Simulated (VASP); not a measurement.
Calculation: PBEsol GGA, VASP's PBE PAW potentials (set 64) (plane waves; VASP 6.6.1).

The input files of a VASP run:

### INCAR
```
! general
SYSTEM  = Na2S
PREC    = Accurate
ENCUT   = 500   ! plane-wave cut-off (eV)
LREAL   = F
LASPH   = T

! electronic loop
EDIFF   = 1E-6
NELM    = 100
ALGO    = Normal

! smearing
ISMEAR  = 0
SIGMA   = 0.05   ! width (eV)

! functional
GGA     = PS

! ions
IBRION  = 2   ! conjugate gradients
NSW     = 40
ISIF    = 3
EDIFFG  = -0.02   ! ionic stop
PSTRESS = 50   ! kbar

! output
LWAVE   = F
LCHARG  = F
```

**POSCAR**
```
Na2S
1
    0.0000000000     3.1192016216     3.1192016216
    3.1192016216    -0.0000000000     3.1192016216
    3.1192016216     3.1192016216    -0.0000000000
Na S
2 1
Direct
  0.2500000000   0.2500000000   0.2500000000
  0.7500000000   0.7500000000   0.7500000000
  0.0000000000   0.0000000000   0.0000000000
```

**KPOINTS**
```
Automatic mesh
0
Gamma
6 6 6
0 0 0
```

POTCAR, in this order: Na_pv S (PBE.64 set). Program: vasp_std.

**Question.** Estimate the energy per atom (σ→0, without the pressure–volume term) and the band gap (on the k-mesh).

**Answer.** 
The energy per atom (σ→0) comes out as -3.421 eV/atom and the band gap (on the k-mesh) is 2.85 eV.

OSZICAR:
```
...
DAV:   7    -0.102608572860E+02    0.63216E-01   -0.22638E-01   548   0.270E+00    0.175E+00
DAV:   8    -0.102612565365E+02   -0.39925E-03   -0.10853E-02   484   0.118E+00    0.337E-01
DAV:   9    -0.102617935267E+02   -0.53699E-03   -0.20166E-03   580   0.424E-01    0.128E-01
DAV:  10    -0.102620899634E+02   -0.29644E-03   -0.41839E-04   454   0.134E-01    0.436E-02
DAV:  11    -0.102620993739E+02   -0.94105E-05   -0.36491E-05   496   0.770E-02    0.299E-02
DAV:  12    -0.102621016144E+02   -0.22405E-05   -0.13390E-05   466   0.243E-02    0.205E-02
DAV:  13    -0.102621006769E+02    0.93757E-06   -0.16558E-06   382   0.567E-03
   1 F= -.83679272E+01 E0= -.83679272E+01  d E =-.836793E+01
```

The compound is Na2S in the antifluorite structure. It was relaxed first under an external pressure of 5 GPa. With PSTRESS set, F and E0 in the last line of OSZICAR include the pressure–volume term, so they are enthalpies; the energy itself is the one in the last DAV lines.
